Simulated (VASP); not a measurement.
Computed with r2SCAN meta-GGA, VASP's PBE PAW potentials (set 64) (plane waves; VASP 6.6.1).

Input for VASP

KPOINTS:
```
Automatic mesh
0
Gamma
10 10 1
0 0 0
```

### POSCAR
```
Si
1
    3.8451530000     0.0000000000     0.0000000000
   -1.9225760000     3.3300000000     0.0000000000
    0.0000000000     0.0000000000    16.0000000000
Si
2
Direct
  0.0000000000   0.0000000000   0.5000000000
  0.6666670000   0.3333330000   0.5000000000
```

### INCAR
```
ENCUT=400
SIGMA=0.1   ! width (eV)
LMIXTAU=.True.
NSW=60   ! most ionic steps
NELM=100
ISMEAR=1
PREC=Accurate
LASPH=.True.   ! aspherical one-centre terms
LCHARG=.False.
LWAVE=.False.
LREAL=.False.   ! projection in real space or not
SYSTEM=Si
EDIFFG=-0.01   ! ionic stop
ALGO=Normal
ISIF=4
EDIFF=1E-6   ! SCF stop (eV)
METAGGA=R2SCAN
IBRION=2   ! conjugate gradients
```

POTCAR, in this order: Si (PBE.64 set). Program: vasp_std.

The cell holds a wide vacuum, so values per volume refer to the whole cell.

### Question
What does the run give for the energy per atom (σ→0)?

### Answer

```yaml
energy per atom (σ→0): -8.059 eV/atom
```

**OSZICAR**
```
...
DAV:   9    -0.161188205746E+02    0.21040E-04   -0.14264E-05   248   0.355E-02    0.159E-03
DAV:  10    -0.161188450360E+02   -0.24461E-04   -0.35913E-06   248   0.180E-02    0.907E-04
DAV:  11    -0.161188529506E+02   -0.79146E-05   -0.13354E-05   224   0.298E-02    0.670E-04
DAV:  12    -0.161188550726E+02   -0.21220E-05   -0.12805E-06   224   0.142E-02    0.680E-04
DAV:  13    -0.161188471433E+02    0.79293E-05   -0.29270E-06   224   0.194E-02    0.465E-04
DAV:  14    -0.161188601988E+02   -0.13055E-04   -0.23142E-06   224   0.174E-02    0.472E-04
DAV:  15    -0.161188598801E+02    0.31870E-06   -0.12339E-07   224   0.398E-03
   3 F= -.16118860E+02 E0= -.16118977E+02  d E =-.834172E-02
```

The cell is a hypothetical, perfectly flat honeycomb sheet of silicon with vacuum. Symmetry keeps it flat in this relaxation, whereas free-standing silicene buckles, so the energy is not that of the relaxed, buckled sheet.
